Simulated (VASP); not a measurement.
All values below come from PBEsol GGA, VASP's PBE PAW potentials (set 64) (plane waves; VASP 6.6.1).

The input files of a VASP run:

### INCAR
```
ALGO=Normal
EDIFF=1E-6
EDIFFG=-0.02
ENCUT=500
GGA=PS
IBRION=2
ISIF=3
ISMEAR=0
LASPH=.TRUE.
LCHARG=.FALSE.
LMAXMIX=4
LREAL=.FALSE.
LWAVE=.FALSE.
NELM=100
NSW=40
PREC=Accurate
PSTRESS=50
SIGMA=0.05
SYSTEM=MgSe
```

### KPOINTS
```
kpoints
0
G
 9 9 9
```

File POSCAR:
```
MgSe
1
   -0.0000000000     2.6642560031     2.6642560031
    2.6642560031     0.0000000000     2.6642560031
    2.6642560031     2.6642560031     0.0000000000
Mg Se
1 1
Direct
  0.0000000000   0.0000000000   0.0000000000
  0.5000000000   0.5000000000   0.5000000000
```

POTCAR, in this order: Mg Se (PBE.64 set). Program: vasp_std.

What VASP printed:

OSZICAR:
```
       N       E                     dE             d eps       ncg     rms          rms(c)
DAV:   1     0.249037639654E+02    0.24904E+02   -0.35515E+03   560   0.785E+02
DAV:   2    -0.732071018047E+01   -0.32224E+02   -0.30617E+02   736   0.103E+02
DAV:   3    -0.834419066849E+01   -0.10235E+01   -0.10235E+01   648   0.253E+01
DAV:   4    -0.834712053518E+01   -0.29299E-02   -0.29299E-02   896   0.162E+00
DAV:   5    -0.834712378958E+01   -0.32544E-05   -0.32544E-05   712   0.410E-02    0.306E+00
DAV:   6    -0.811400373639E+01    0.23312E+00   -0.45580E-01   592   0.321E+00    0.196E+00
DAV:   7    -0.806966736486E+01    0.44336E-01   -0.20322E-01   696   0.224E+00    0.905E-01
DAV:   8    -0.806782440036E+01    0.18430E-02   -0.61417E-03   624   0.554E-01    0.189E-01
DAV:   9    -0.806780279237E+01    0.21608E-04   -0.88390E-05   768   0.751E-02    0.112E-01
DAV:  10    -0.806780266811E+01    0.12426E-06   -0.73460E-05   696   0.450E-02    0.223E-02
DAV:  11    -0.806780110639E+01    0.15617E-05   -0.68850E-06   664   0.143E-02    0.545E-03
DAV:  12    -0.806780115652E+01   -0.50135E-07   -0.24065E-07   352   0.350E-03
   1 F= -.68874336E+01 E0= -.68874336E+01  d E =-.688743E+01
```

### OUTCAR
```
------------------------ aborting loop because EDIFF is reached ----------------------------------------
  FORCE on cell =-STRESS in cart. coord.  units (eV):
  Direction    XX          YY          ZZ          XY          YZ          ZX
  --------------------------------------------------------------------------------------
  Total        1.1808302      1.1808302      1.1808302      0.0000000     -0.0000000     -0.0000000
  in kB       50.0195958     50.0195958     50.0195958      0.0000000     -0.0000000     -0.0000000
  external PRESSURE =       0.0195958 kB  Pullay stress =      50.0000000 kB
  volume of cell :       37.82
      direct lattice vectors                 reciprocal lattice vectors
     0.000000000  2.664256003  2.664256003    -0.187669653  0.187669653  0.187669653
     2.664256003  0.000000000  2.664256003     0.187669653 -0.187669653  0.187669653
     2.664256003  2.664256003  0.000000000     0.187669653  0.187669653 -0.187669653
 POSITION                                       TOTAL-FORCE (eV/Angst)
 -----------------------------------------------------------------------------------
      0.00000      0.00000      0.00000        -0.000000      0.000000     -0.000000
      2.66426      2.66426      2.66426         0.000000     -0.000000      0.000000
 -----------------------------------------------------------------------------------
    total drift:                                0.000000      0.000000      0.000000
  FREE ENERGIE OF THE ION-ELECTRON SYSTEM (eV)
  ---------------------------------------------------
  free  energy   TOTEN  =        -8.0678011565 eV

  energy  without entropy=       -8.0678011565  energy(sigma->0) =       -8.06780116
  enthalpy is  TOTEN    =        -6.8874335658 eV   P V=        1.1803675908

 reached required accuracy - stopping structural energy minimisation
```
(Selected blocks of OUTCAR.)

The compound is MgSe in the rock salt structure. It was relaxed first under an external pressure of 5 GPa.
